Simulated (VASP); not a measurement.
Calculation: PBE GGA, VASP's PBE PAW potentials (set 64) (plane waves; VASP).

VASP input:

File KPOINTS:
```
Automatic mesh
0
Gamma
13 13 7
0 0 0
```

### INCAR
```
# general
SYSTEM = SiC
PREC   = Accurate
ENCUT  = 400
LREAL  = .False.
LASPH  = .True.

# electronic loop
EDIFF  = 1E-6
NELM   = 100
ALGO   = Normal

# smearing
ISMEAR = 0
SIGMA  = 0.01

# functional
GGA    = PE

# ions
ISIF   = 2

# output
LWAVE  = .False.
LCHARG = .False.
```

### POSCAR
```
SiC
1
    3.0206460000     0.0000000000     0.0000000000
   -1.5103230000     2.6159560000     0.0000000000
    0.0000000000     0.0000000000     4.9584720000
Si C
2 2
Direct
  0.3333330000   0.6666670000   0.4996000000
  0.6666670000   0.3333330000   0.9996000000
  0.3333330000   0.6666670000   0.8754000000
  0.6666670000   0.3333330000   0.3754000000
```

POTCAR, in this order: Si C (PBE.64 set). Program: vasp_std.

The resulting files:

**OSZICAR**
```
       N       E                     dE             d eps       ncg     rms          rms(c)
DAV:   1     0.268062267389E+02    0.26806E+02   -0.64095E+03  2016   0.969E+02
DAV:   2    -0.316107789059E+02   -0.58417E+02   -0.53903E+02  2932   0.173E+02
DAV:   3    -0.339644531965E+02   -0.23537E+01   -0.23444E+01  2652   0.349E+01
DAV:   4    -0.339872676778E+02   -0.22814E-01   -0.22805E-01  2488   0.411E+00
DAV:   5    -0.339876295445E+02   -0.36187E-03   -0.36182E-03  2636   0.481E-01    0.133E+01
DAV:   6    -0.301307646238E+02    0.38569E+01   -0.10758E+01  2464   0.212E+01    0.605E+00
DAV:   7    -0.299953688397E+02    0.13540E+00   -0.10976E+00  2584   0.687E+00    0.261E+00
DAV:   8    -0.299792228398E+02    0.16146E-01   -0.54512E-02  2376   0.169E+00    0.542E-01
DAV:   9    -0.299783769032E+02    0.84594E-03   -0.67133E-03  2544   0.626E-01    0.133E-01
DAV:  10    -0.299786125987E+02   -0.23570E-03   -0.61953E-04  2364   0.184E-01    0.525E-02
DAV:  11    -0.299786241965E+02   -0.11598E-04   -0.78935E-05  2480   0.725E-02    0.124E-02
DAV:  12    -0.299786253976E+02   -0.12011E-05   -0.36951E-06  2464   0.146E-02    0.246E-03
DAV:  13    -0.299786257502E+02   -0.35254E-06   -0.15385E-07  1448   0.344E-03
   1 F= -.29978626E+02 E0= -.29978626E+02  d E =-.155442E-41
```

OUTCAR:
```
------------------------ aborting loop because EDIFF is reached ----------------------------------------
  FORCE on cell =-STRESS in cart. coord.  units (eV):
  Direction    XX          YY          ZZ          XY          YZ          ZX
  --------------------------------------------------------------------------------------
  Total        3.8963312      3.8963307      3.7667312     -0.0000000      0.0000000      0.0000000
  in kB      159.3266110    159.3265900    154.0270807     -0.0000000      0.0000000      0.0000000
  external PRESSURE =     157.5600939 kB  Pullay stress =       0.0000000 kB
  volume of cell :       39.18
      direct lattice vectors                 reciprocal lattice vectors
     3.020646000  0.000000000  0.000000000     0.331055013  0.191134713  0.000000000
    -1.510323000  2.615956000  0.000000000     0.000000000  0.382269427  0.000000000
     0.000000000  0.000000000  4.958472000     0.000000000  0.000000000  0.201675032
  FREE ENERGIE OF THE ION-ELECTRON SYSTEM (eV)
  ---------------------------------------------------
  free  energy   TOTEN  =       -29.9786257502 eV

  energy  without entropy=      -29.9786257502  energy(sigma->0) =      -29.97862575
```
(Selected blocks of OUTCAR.)

### OUTCAR
```
 val. band max:        8.8890281144   @ k =   0.0000   0.0000   0.0000

 cond. band min:      11.1623849182   @ k =   0.3077   0.3077   0.0000


 Fermi energy:         8.9810482074

 k-point     1 :       0.0000    0.0000    0.0000
  band No.  band energies     occupation
      1      -7.1243      2.00000
      2      -3.3544      2.00000
      3      -0.1297      2.00000
      4       7.5464      2.00000
      5       7.5465      2.00000
      6       8.7715      2.00000
      7       8.8890      2.00000
      8       8.8890      2.00000
      9      14.1578      0.00000
     10      15.6555      0.00000
     11      15.8858      0.00000
     12      15.8858      0.00000

 k-point     2 :       0.0769    0.0000    0.0000
  band No.  band energies     occupation
      1      -7.0170      2.00000
      2      -3.2631      2.00000
      3      -0.0291      2.00000
      4       6.9437      2.00000
      5       7.3549      2.00000
      6       8.4934      2.00000
      7       8.7087      2.00000
      8       8.8358      2.00000
      9      14.5086      0.00000
     10      15.4660      0.00000
     11      16.0440      0.00000
     12      16.1156      0.00000

 k-point     3 :       0.1538    0.0000    0.0000
  band No.  band energies     occupation
      1      -6.6976      2.00000
      2      -2.9955      2.00000
      3       0.2675      2.00000
      4       5.5730      2.00000
      5       6.9094      2.00000
      6       7.5108      2.00000
      7       8.4687      2.00000
      8       8.6482      2.00000
      9      14.1699      0.00000
     10      16.0030      0.00000
     11      16.3943      0.00000
     12      16.6369      0.00000

 k-point     4 :       0.2308    0.0000    0.0000
  band No.  band energies     occupation
      1      -6.1736      2.00000
      2      -2.5770      2.00000
      3       0.7357      2.00000
      4       3.9945      2.00000
      5       6.2392      2.00000
      6       6.4055      2.00000
...
```

At this cut-off the stress carries a Pulay error, which pulls relaxed volumes low.

The structure is wurtzite (2H) SiC from a computed database, with its cell scaled to a compressed volume; how it stands against other phases isn't given here. The cell was not relaxed at this level, and the large pressure comes mainly from the compression, not from the Pulay error. The band edges are those on the k-mesh, which misses the K point (1/3, 1/3, 0), where 2H-SiC has its conduction band minimum.
